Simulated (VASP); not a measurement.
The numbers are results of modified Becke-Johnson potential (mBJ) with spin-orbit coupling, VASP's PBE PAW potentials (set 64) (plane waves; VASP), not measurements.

VASP ran on this input.

### KPOINTS_OPT
```
k-points along high-symmetry lines
11
Line-mode
Reciprocal
  0.000000   0.000000   0.000000 ! GAMMA
 -0.500000  -0.500000   0.000000 ! X

 -0.500000  -0.500000   0.000000 ! X
 -0.375000  -0.375000   0.250000 ! U

 -0.375000   0.000000   0.375000 ! K
  0.000000   0.000000   0.000000 ! GAMMA

  0.000000   0.000000   0.000000 ! GAMMA
  0.000000   0.000000   0.500000 ! L

  0.000000   0.000000   0.500000 ! L
 -0.500000  -0.250000   0.250000 ! W

 -0.500000  -0.250000   0.250000 ! W
 -0.500000  -0.500000   0.000000 ! X
```

INCAR:
```
SYSTEM=HgS
PREC=Accurate; ENCUT=350; LREAL=.FALSE.
LASPH=.TRUE.
EDIFF=1E-6; NELM=200; ALGO=Normal
LMAXMIX=6; LMIXTAU=.TRUE.
ISMEAR=0; SIGMA=0.05
METAGGA=MBJ; GGA_COMPAT=.FALSE.
MAGMOM=6*0; LSORBIT=.TRUE.
ISIF=0
LWAVE=.FALSE.; LCHARG=.FALSE.
```

File KPOINTS:
```
kpoints
0
Gamma
 6 6 6
0 0 0
```

POSCAR:
```
HgS
1
    0.0000000000     2.9944608665     2.9944608665
    2.9944608665     0.0000000000     2.9944608665
    2.9944608665     2.9944608665     0.0000000000
Hg S
1 1
Direct
  0.0000000000   0.0000000000   0.0000000000
  0.2500000000   0.2500000000   0.2500000000
```

POTCAR, in this order: Hg S (PBE.64 set). Program: vasp_ncl. Read from the step before: WAVECAR.

The resulting files:

**OSZICAR**
```
       N       E                     dE             d eps       ncg     rms          rms(c)
DAV:   1     0.109645709155E+04    0.10965E+04   -0.12796E+00  1144   0.155E+01    0.545E+00
DAV:   2     0.109613131698E+04   -0.32577E+00   -0.19104E+00  1144   0.136E+01    0.162E+01
DAV:   3     0.109597754066E+04   -0.15378E+00   -0.12812E-01  1176   0.269E+00    0.179E+01
DAV:   4     0.109610883324E+04    0.13129E+00   -0.12683E-01  1146   0.357E+00    0.137E+01
DAV:   5     0.109694174955E+04    0.83292E+00   -0.34172E-01  1144   0.526E+00    0.766E+00
DAV:   6     0.109733423076E+04    0.39248E+00   -0.72492E-02  1144   0.252E+00    0.505E+00
DAV:   7     0.109730970177E+04   -0.24529E-01   -0.22836E-02  1152   0.143E+00    0.608E+00
DAV:   8     0.109704927812E+04   -0.26042E+00   -0.11753E-02  1144   0.107E+00    0.967E+00
DAV:   9     0.109764815024E+04    0.59887E+00   -0.28004E-02  1144   0.188E+00    0.105E+00
DAV:  10     0.109776186797E+04    0.11372E+00   -0.27297E-02  1144   0.151E+00    0.638E-01
DAV:  11     0.109774659007E+04   -0.15278E-01   -0.79966E-04  1302   0.282E-01    0.111E+00
DAV:  12     0.109775334232E+04    0.67522E-02   -0.54274E-05  1228   0.596E-02    0.103E+00
DAV:  13     0.109771926087E+04   -0.34081E-01   -0.18870E-03  1146   0.354E-01    0.125E+00
DAV:  14     0.109768725979E+04   -0.32001E-01   -0.18040E-03  1190   0.381E-01    0.909E-01
DAV:  15     0.109771501693E+04    0.27757E-01   -0.75372E-04  1272   0.242E-01    0.376E-01
DAV:  16     0.109772139208E+04    0.63751E-02   -0.41234E-04  1178   0.161E-01    0.244E-01
DAV:  17     0.109772020748E+04   -0.11846E-02   -0.51439E-05  1152   0.711E-02    0.254E-01
DAV:  18     0.109772684468E+04    0.66372E-02   -0.23134E-04  1146   0.146E-01    0.204E-02
DAV:  19     0.109773328583E+04    0.64412E-02   -0.10184E-04  1144   0.830E-02    0.129E-01
DAV:  20     0.109773416146E+04    0.87563E-03   -0.14068E-05  1144   0.350E-02    0.927E-02
DAV:  21     0.109773134343E+04   -0.28180E-02   -0.28640E-06  1174   0.238E-02    0.575E-02
DAV:  22     0.109773315323E+04    0.18098E-02   -0.58826E-06  1144   0.274E-02    0.518E-02
DAV:  23     0.109773064619E+04   -0.25070E-02   -0.24938E-06  1234   0.143E-02    0.109E-02
DAV:  24     0.109772976523E+04   -0.88096E-03   -0.71283E-07   820   0.809E-03    0.361E-03
DAV:  25     0.109772991278E+04    0.14755E-03   -0.71606E-08   574   0.255E-03    0.672E-03
DAV:  26     0.109772986210E+04   -0.50674E-04   -0.33884E-08   572   0.179E-03    0.197E-03
DAV:  27     0.109772967086E+04   -0.19125E-03   -0.17175E-08   572   0.143E-03    0.182E-03
DAV:  28     0.109772966327E+04   -0.75896E-05   -0.34570E-09   572   0.559E-04    0.217E-03
DAV:  29     0.109772969578E+04    0.32515E-04   -0.15053E-09   572   0.339E-04    0.167E-03
DAV:  30     0.109772974222E+04    0.46439E-04   -0.11045E-09   572   0.320E-04    0.113E-03
DAV:  31     0.109772975249E+04    0.10271E-04   -0.60054E-10   572   0.251E-04    0.109E-03
DAV:  32     0.109772977922E+04    0.26723E-04   -0.23028E-10   572   0.146E-04    0.586E-04
DAV:  33     0.109772979327E+04    0.14057E-04   -0.11555E-10   572   0.985E-05    0.385E-04
DAV:  34     0.109772980561E+04    0.12335E-04   -0.36091E-11   572   0.637E-05    0.197E-04
DAV:  35     0.109772981222E+04    0.66080E-05   -0.19606E-11   572   0.423E-05    0.931E-05
DAV:  36     0.109772981527E+04    0.30520E-05   -0.56465E-12   572   0.216E-05    0.536E-05
DAV:  37     0.109772981605E+04    0.78288E-06   -0.82717E-13   572   0.117E-05
   1 F= 0.10977298E+04 E0= 0.10977298E+04  d E =-.130354E-13  mag=    -0.0000     0.0000    -0.0000
       N       E                     dE             ncg
       N       E                     dE             ncg
       N       E                     dE             ncg
```

OUTCAR:
```
------------------------ aborting loop because EDIFF is reached ----------------------------------------
  volume of cell :       53.70
      direct lattice vectors                 reciprocal lattice vectors
     0.000000000  2.994460866  2.994460866    -0.166974966  0.166974966  0.166974966
     2.994460866  0.000000000  2.994460866     0.166974966 -0.166974966  0.166974966
     2.994460866  2.994460866  0.000000000     0.166974966  0.166974966 -0.166974966
  FREE ENERGIE OF THE ION-ELECTRON SYSTEM (eV)
  ---------------------------------------------------
  free  energy   TOTEN  =      1097.7298160507 eV

  energy  without entropy=     1097.7298160507  energy(sigma->0) =     1097.72981605

     CMBJ =    1.0000

     CMBJA=   -0.0120

     CMBJB=    1.0230

     CMBJE=    0.5000

    CMBJ =    1.3045

 Ion:    1  E_soc:     -0.5022180

 Ion:    2  E_soc:     -0.0027405
```
(Selected blocks of OUTCAR.)

### OUTCAR
```
 val. band max:        1.9158245614   @ k =   0.0000   0.0000   0.0000

 cond. band min:       2.4283757690   @ k =   0.0000   0.0000   0.0000


 Fermi energy:         2.1884332285

 k-point     1 :       0.0000    0.0000    0.0000
  band No.  band energies     occupation
      1     -10.9113      1.00000
      2     -10.9113      1.00000
      3      -5.4638      1.00000
      4      -5.4638      1.00000
      5      -5.4638      1.00000
      6      -5.4638      1.00000
      7      -4.1606      1.00000
      8      -4.1606      1.00000
      9      -3.4732      1.00000
     10      -3.4732      1.00000
     11      -3.4732      1.00000
     12      -3.4732      1.00000
     13       1.7865      1.00000
     14       1.7865      1.00000
     15       1.7865      1.00000
     16       1.7865      1.00000
     17       1.9158      1.00000
     18       1.9158      1.00000
     19       2.4284      0.00000
     20       2.4284      0.00000
     21       7.9663      0.00000
     22       7.9663      0.00000
     23       9.2346      0.00000
     24       9.2346      0.00000
     25       9.2346      0.00000
     26       9.2346      0.00000

 k-point     2 :       0.1667    0.0000    0.0000
  band No.  band energies     occupation
      1     -10.8162      1.00000
      2     -10.8162      1.00000
      3      -5.4798      1.00000
      4      -5.4117      1.00000
      5      -5.3761      1.00000
      6      -5.3761      1.00000
      7      -4.0966      1.00000
      8      -4.0966      1.00000
      9      -3.5002      1.00000
     10      -3.5002      1.00000
     11      -3.4977      1.00000
     12      -3.3555      1.00000
     13       0.3392      1.00000
     14       0.3392      1.00000
     15       1.5198      1.00000
     16       1.6436      1.00000
     17       1.6690      1.00000
     18       1.6690      1.00000
     19       3.5844      0.00000
     20       3.5844      0.00000
     21       8.0514      0.00000
     22       8.0514      0.00000
...
```

mBJ is a potential without an energy functional, so only the levels count.

The compound is HgS in the zinc blende structure, metacinnabar; cinnabar is the stable form. It was relaxed first, which changed the volume by +7 %. The cell's shape comes from a PBE relaxation.
